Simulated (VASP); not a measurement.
All values below come from PBE GGA, VASP's PBE PAW potentials (set 64) (plane waves; VASP).

A VASP calculation is set up with these files.

### INCAR
```
! general
SYSTEM  =  AlB2
PREC    =  Accurate
ENCUT   =  600
LREAL   =  .False.
LASPH   =  .True.

! electronic loop
EDIFF   =  1E-7
NELM    =  100
ALGO    =  Normal

! smearing
ISMEAR  =  1
SIGMA   =  0.1

! functional
GGA     =  PE

! ions
ISIF    =  2

! output
LWAVE   =  .False.
LCHARG  =  .False.
```

### KPOINTS
```
Automatic mesh
0
Gamma
 12 12 8
```

**POSCAR**
```
AlB2
1
    1.5031607221    -2.6035502789     0.0000000000
    1.5031607221     2.6035502789    -0.0000000000
   -0.0000000000     0.0000000000     3.2922172012
Al B
1 2
Direct
  1.0000000000   1.0000000000   1.0000000000
  0.3333330000   0.6666670000   0.5000000000
  0.6666670000   0.3333330000   0.5000000000
```

POTCAR, in this order: Al B (PBE.64 set). Program: vasp_std.

Output

### OSZICAR
```
       N       E                     dE             d eps       ncg     rms          rms(c)
DAV:   1     0.831904752551E+01    0.83190E+01   -0.41527E+03  1576   0.977E+02
DAV:   2    -0.184535073196E+02   -0.26773E+02   -0.25897E+02  2152   0.132E+02
DAV:   3    -0.188412808827E+02   -0.38777E+00   -0.37966E+00  2056   0.181E+01
DAV:   4    -0.188423659153E+02   -0.10850E-02   -0.10849E-02  2408   0.865E-01
DAV:   5    -0.188423682196E+02   -0.23043E-05   -0.23049E-05  2112   0.179E-02    0.549E+00
DAV:   6    -0.174827686355E+02    0.13596E+01   -0.30002E+00  1712   0.102E+01    0.256E+00
DAV:   7    -0.172896351495E+02    0.19313E+00   -0.96860E-01  2008   0.578E+00    0.889E-01
DAV:   8    -0.172873568015E+02    0.22783E-02   -0.14017E-02  1688   0.133E+00    0.173E-01
DAV:   9    -0.172871940426E+02    0.16276E-03   -0.12801E-03  2104   0.226E-01    0.678E-02
DAV:  10    -0.172871944152E+02   -0.37260E-06   -0.34858E-05  1968   0.532E-02    0.199E-02
DAV:  11    -0.172871951258E+02   -0.71065E-06   -0.16368E-06  2208   0.126E-02    0.418E-03
DAV:  12    -0.172871950750E+02    0.50767E-07   -0.13350E-08  1400   0.130E-03
   1 F= -.17287195E+02 E0= -.17287187E+02  d E =-.248850E-04
```

OUTCAR:
```
------------------------ aborting loop because EDIFF is reached ----------------------------------------
  FORCE on cell =-STRESS in cart. coord.  units (eV):
  Direction    XX          YY          ZZ          XY          YZ          ZX
  --------------------------------------------------------------------------------------
  Total        0.0656193      0.0656193      0.0002203      0.0000000     -0.0000000     -0.0000000
  in kB        4.0799251      4.0799236      0.0136968      0.0000000     -0.0000000     -0.0000000
  external PRESSURE =       2.7245152 kB  Pullay stress =       0.0000000 kB
  volume of cell :       25.77
      direct lattice vectors                 reciprocal lattice vectors
     1.503160722 -2.603550279  0.000000000     0.332632428 -0.192045456  0.000000000
     1.503160722  2.603550279  0.000000000     0.332632428  0.192045456  0.000000000
     0.000000000  0.000000000  3.292217201     0.000000000  0.000000000  0.303746666
 POSITION                                       TOTAL-FORCE (eV/Angst)
 -----------------------------------------------------------------------------------
      0.00000      0.00000      0.00000        -0.000000      0.000000      0.000000
      1.50316      0.86785      1.64611        -0.000000      0.000000      0.000000
      1.50316     -0.86785      1.64611         0.000000     -0.000000      0.000000
 -----------------------------------------------------------------------------------
    total drift:                                0.000000     -0.000000      0.000000
  FREE ENERGIE OF THE ION-ELECTRON SYSTEM (eV)
  ---------------------------------------------------
  free  energy   TOTEN  =       -17.2871950750 eV

  energy  without entropy=      -17.2871701900  energy(sigma->0) =      -17.28718678
```
(Selected blocks of OUTCAR.)

The compound is AlB2 in the AlB2 type structure. It was relaxed first. The electron count is odd and the run is not spin-polarised, which forces a metal.
